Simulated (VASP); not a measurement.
OSZICAR of a VASP run on Zn₃₂HSe₃₂:

File OSZICAR:
```
...
DAV:   1    -0.196522974717E+03   -0.62180E-02   -0.60332E+00  1408   0.412E+00    0.520E-01
RMM:   2    -0.196529347467E+03   -0.63728E-02   -0.68972E-02  1392   0.425E-01    0.171E-01
RMM:   3    -0.196530142857E+03   -0.79539E-03   -0.85045E-03  1394   0.158E-01    0.136E-01
RMM:   4    -0.196530165687E+03   -0.22830E-04   -0.10452E-03  1412   0.703E-02    0.889E-02
RMM:   5    -0.196530168557E+03   -0.28694E-05   -0.34704E-04  1392   0.370E-02    0.205E-02
RMM:   6    -0.196530171970E+03   -0.34132E-05   -0.56382E-05  1041   0.139E-02
  32 F= -.19653017E+03 E0= -.19651217E+03  d E =-.134127E-01  mag=     1.0000
       N       E                     dE             d eps       ncg     rms          rms(c)
DAV:   1    -0.196530476185E+03   -0.30763E-03   -0.12840E+00  1480   0.190E+00    0.246E-01
RMM:   2    -0.196531889945E+03   -0.14138E-02   -0.15171E-02  1392   0.201E-01    0.794E-02
RMM:   3    -0.196532058248E+03   -0.16830E-03   -0.18188E-03  1392   0.743E-02    0.634E-02
RMM:   4    -0.196532066309E+03   -0.80610E-05   -0.26447E-04  1415   0.348E-02    0.440E-02
RMM:   5    -0.196532065655E+03    0.65433E-06   -0.75145E-05  1159   0.174E-02
  33 F= -.19653207E+03 E0= -.19651408E+03  d E =-.153064E-01  mag=     1.0000
       N       E                     dE             d eps       ncg     rms          rms(c)
DAV:   1    -0.196536436017E+03   -0.43697E-02   -0.20504E+00  1408   0.247E+00    0.335E-01
RMM:   2    -0.196538753443E+03   -0.23174E-02   -0.25262E-02  1392   0.264E-01    0.113E-01
RMM:   3    -0.196539031038E+03   -0.27760E-03   -0.30511E-03  1396   0.998E-02    0.804E-02
RMM:   4    -0.196539054868E+03   -0.23830E-04   -0.45696E-04  1406   0.462E-02    0.526E-02
RMM:   5    -0.196539057392E+03   -0.25245E-05   -0.11691E-04  1390   0.231E-02    0.130E-02
RMM:   6    -0.196539060503E+03   -0.31104E-05   -0.23452E-05   892   0.842E-03
  34 F= -.19653906E+03 E0= -.19652108E+03  d E =-.699485E-02  mag=     1.0000
       N       E                     dE             d eps       ncg     rms          rms(c)
DAV:   1    -0.196539513654E+03   -0.45626E-03   -0.11210E+00  1448   0.183E+00    0.247E-01
RMM:   2    -0.196540798685E+03   -0.12850E-02   -0.13966E-02  1392   0.197E-01    0.839E-02
RMM:   3    -0.196540952316E+03   -0.15363E-03   -0.16859E-03  1396   0.744E-02    0.602E-02
RMM:   4    -0.196540965479E+03   -0.13163E-04   -0.25342E-04  1405   0.349E-02    0.397E-02
RMM:   5    -0.196540967255E+03   -0.17764E-05   -0.70314E-05  1158   0.175E-02
  35 F= -.19654097E+03 E0= -.19652300E+03  d E =-.890160E-02  mag=     1.0000
       N       E                     dE             d eps       ncg     rms          rms(c)
DAV:   1    -0.196543135296E+03   -0.21698E-02   -0.21005E+00  1408   0.250E+00    0.373E-01
RMM:   2    -0.196546009483E+03   -0.28742E-02   -0.31829E-02  1392   0.281E-01    0.122E-01
RMM:   3    -0.196546346112E+03   -0.33663E-03   -0.38390E-03  1395   0.107E-01    0.916E-02
RMM:   4    -0.196546356234E+03   -0.10122E-04   -0.49699E-04  1406   0.482E-02    0.571E-02
RMM:   5    -0.196546356314E+03   -0.80305E-07   -0.15153E-04  1386   0.250E-02    0.126E-02
RMM:   6    -0.196546358520E+03   -0.22053E-05   -0.26652E-05   909   0.917E-03
  36 F= -.19654636E+03 E0= -.19652829E+03  d E =-.539126E-02  mag=     1.0000
       N       E                     dE             d eps       ncg     rms          rms(c)
DAV:   1    -0.196546424764E+03   -0.68450E-04   -0.16228E-01  1504   0.695E-01    0.106E-01
RMM:   2    -0.196546659693E+03   -0.23493E-03   -0.25782E-03  1392   0.824E-02    0.342E-02
RMM:   3    -0.196546685709E+03   -0.26016E-04   -0.30427E-04  1393   0.309E-02    0.259E-02
RMM:   4    -0.196546686953E+03   -0.12437E-05   -0.45970E-05  1015   0.149E-02
  37 F= -.19654669E+03 E0= -.19652859E+03  d E =-.571970E-02  mag=     1.0000
       N       E                     dE             d eps       ncg     rms          rms(c)
DAV:   1    -0.196548742126E+03   -0.20564E-02   -0.22734E+00  1408   0.258E+00    0.314E-01
RMM:   2    -0.196550814212E+03   -0.20721E-02   -0.22617E-02  1392   0.253E-01    0.106E-01
RMM:   3    -0.196551080880E+03   -0.26667E-03   -0.28535E-03  1395   0.954E-02    0.803E-02
RMM:   4    -0.196551098938E+03   -0.18058E-04   -0.39617E-04  1408   0.443E-02    0.501E-02
RMM:   5    -0.196551100962E+03   -0.20235E-05   -0.11517E-04  1373   0.223E-02    0.107E-02
RMM:   6    -0.196551103343E+03   -0.23808E-05   -0.21352E-05   881   0.804E-03
  38 F= -.19655110E+03 E0= -.19653292E+03  d E =-.441639E-02  mag=     1.0000
       N       E                     dE             d eps       ncg     rms          rms(c)
DAV:   1    -0.196551246061E+03   -0.14510E-03   -0.57503E-01  1440   0.130E+00    0.158E-01
RMM:   2    -0.196551783573E+03   -0.53751E-03   -0.58415E-03  1392   0.129E-01    0.537E-02
RMM:   3    -0.196551851971E+03   -0.68398E-04   -0.72714E-04  1394   0.486E-02    0.404E-02
RMM:   4    -0.196551857806E+03   -0.58345E-05   -0.10968E-04  1383   0.231E-02    0.259E-02
RMM:   5    -0.196551858573E+03   -0.76760E-06   -0.31550E-05   916   0.115E-02
  39 F= -.19655186E+03 E0= -.19653363E+03  d E =-.517162E-02  mag=     1.0000
       N       E                     dE             d eps       ncg     rms          rms(c)
DAV:   1    -0.196553901844E+03   -0.20440E-02   -0.13446E+00  1408   0.196E+00    0.219E-01
RMM:   2    -0.196555053916E+03   -0.11521E-02   -0.12416E-02  1392   0.193E-01    0.761E-02
RMM:   3    -0.196555202993E+03   -0.14908E-03   -0.15819E-03  1394   0.722E-02    0.559E-02
RMM:   4    -0.196555211107E+03   -0.81134E-05   -0.21032E-04  1407   0.330E-02    0.372E-02
RMM:   5    -0.196555211046E+03    0.60332E-07   -0.63736E-05  1163   0.168E-02
  40 F= -.19655521E+03 E0= -.19653696E+03  d E =-.335247E-02  mag=     1.0000
       N       E                     dE             d eps       ncg     rms          rms(c)
DAV:   1    -0.196555595541E+03   -0.38443E-03   -0.76146E-01  1440   0.148E+00    0.165E-01
RMM:   2    -0.196556253416E+03   -0.65787E-03   -0.71030E-03  1392   0.145E-01    0.585E-02
RMM:   3    -0.196556340884E+03   -0.87469E-04   -0.90188E-04  1392   0.546E-02    0.418E-02
RMM:   4    -0.196556347566E+03   -0.66819E-05   -0.12973E-04  1402   0.251E-02    0.278E-02
RMM:   5    -0.196556347730E+03   -0.16436E-06   -0.34148E-05   944   0.126E-02
  41 F= -.19655635E+03 E0= -.19653808E+03  d E =-.448916E-02  mag=     1.0000
       N       E                     dE             d eps       ncg     rms          rms(c)
DAV:   1    -0.196556342390E+03    0.51760E-05   -0.10648E-01  1488   0.552E-01    0.622E-02
RMM:   2    -0.196556434570E+03   -0.92179E-04   -0.99894E-04  1392   0.543E-02    0.224E-02
RMM:   3    -0.196556447354E+03   -0.12785E-04   -0.12844E-04  1311   0.205E-02    0.159E-02
RMM:   4    -0.196556448439E+03   -0.10854E-05   -0.18616E-05   846   0.958E-03
  42 F= -.19655645E+03 E0= -.19653818E+03  d E =-.458987E-02  mag=     1.0000
       N       E                     dE             d eps       ncg     rms          rms(c)
DAV:   1    -0.196556707708E+03   -0.26035E-03   -0.14067E+00  1408   0.199E+00    0.263E-01
RMM:   2    -0.196558049984E+03   -0.13423E-02   -0.14228E-02  1392   0.193E-01    0.809E-02
RMM:   3    -0.196558216527E+03   -0.16654E-03   -0.17735E-03  1394   0.725E-02    0.615E-02
RMM:   4    -0.196558225965E+03   -0.94380E-05   -0.22683E-04  1406   0.334E-02    0.396E-02
RMM:   5    -0.196558227278E+03   -0.13124E-05   -0.67055E-05  1158   0.167E-02
  43 F= -.19655823E+03 E0= -.19654001E+03  d E =-.177884E-02  mag=     1.0000
       N       E                     dE             d eps       ncg     rms          rms(c)
DAV:   1    -0.196558231026E+03   -0.50607E-05   -0.78648E-04  1504   0.477E-02    0.808E-03
RMM:   2    -0.196558231676E+03   -0.65037E-06   -0.11455E-05   787   0.573E-03    0.424E-03
RMM:   3    -0.196558231922E+03   -0.24543E-06   -0.19219E-06   753   0.280E-03    0.246E-03
RMM:   4    -0.196558231997E+03   -0.75641E-07   -0.33912E-07   468   0.158E-03
  44 F= -.19655823E+03 E0= -.19654001E+03  d E =-.178356E-02  mag=     1.0000
       N       E                     dE             d eps       ncg     rms          rms(c)
DAV:   1    -0.196558922485E+03   -0.69056E-03   -0.87014E-01  1408   0.159E+00    0.179E-01
RMM:   2    -0.196559737928E+03   -0.81544E-03   -0.88483E-03  1392   0.160E-01    0.577E-02
RMM:   3    -0.196559847672E+03   -0.10974E-03   -0.11447E-03  1396   0.602E-02    0.477E-02
RMM:   4    -0.196559851751E+03   -0.40794E-05   -0.14214E-04  1388   0.270E-02    0.321E-02
RMM:   5    -0.196559851013E+03    0.73778E-06   -0.46591E-05  1054   0.140E-02
  45 F= -.19655985E+03 E0= -.19654166E+03  d E =-.161902E-02  mag=     1.0000
       N       E                     dE             d eps       ncg     rms          rms(c)
DAV:   1    -0.196559673092E+03    0.17866E-03   -0.58215E-01  1440   0.130E+00    0.148E-01
RMM:   2    -0.196560222309E+03   -0.54922E-03   -0.59925E-03  1392   0.131E-01    0.485E-02
RMM:   3    -0.196560299893E+03   -0.77584E-04   -0.78668E-04  1396   0.497E-02    0.393E-02
RMM:   4    -0.196560303593E+03   -0.37008E-05   -0.97376E-05  1353   0.223E-02
  46 F= -.19656030E+03 E0= -.19654214E+03  d E =-.207160E-02  mag=     1.0000
       N       E                     dE             d eps       ncg     rms          rms(c)
DAV:   1    -0.196560693829E+03   -0.39394E-03   -0.49530E-01  1440   0.122E+00    0.137E-01
RMM:   2    -0.196561153629E+03   -0.45980E-03   -0.50236E-03  1392   0.119E-01    0.440E-02
RMM:   3    -0.196561217818E+03   -0.64189E-04   -0.64630E-04  1394   0.451E-02    0.367E-02
RMM:   4    -0.196561221874E+03   -0.40566E-05   -0.84851E-05  1244   0.198E-02
  47 F= -.19656122E+03 E0= -.19654305E+03  d E =-.918281E-03  mag=     1.0000
```

Which electronic solver shows in the log?

It is blocked Davidson (ALGO = Normal, or the opening steps of other solvers) and then RMM-DIIS (ALGO = Fast or VeryFast). The INCAR had ALGO = Fast.

How was spin treated?

Collinear spin (ISPIN = 2): the summary line carries one mag value, 1.00 μB in the cell.

Can the final energy be trusted as converged?

The calculation finished and met its thresholds. It stopped with EDIFF = 1E-5, NELM = 100, NSW = 120 and EDIFFG = -0.03 after 47 ionic steps (PBE GGA, plane waves, VASP's PBE PAW potentials (set 64)). The cell is charged, with a uniform compensating background. The supercell is sampled at Γ alone, which is coarse: total energies, pressure and levels can be off, energies of defects by several tenths of an eV.

The cell is a supercell with a defect, built from ZnSe (zinc blende): H_i, charge +2. The total moment is imposed (NUPDOWN). The unpaired spin is spread over the Se atoms of the whole cell, with none on H: this is H⁺ plus a hole in the host's valence band, not a true +2 state of the defect.
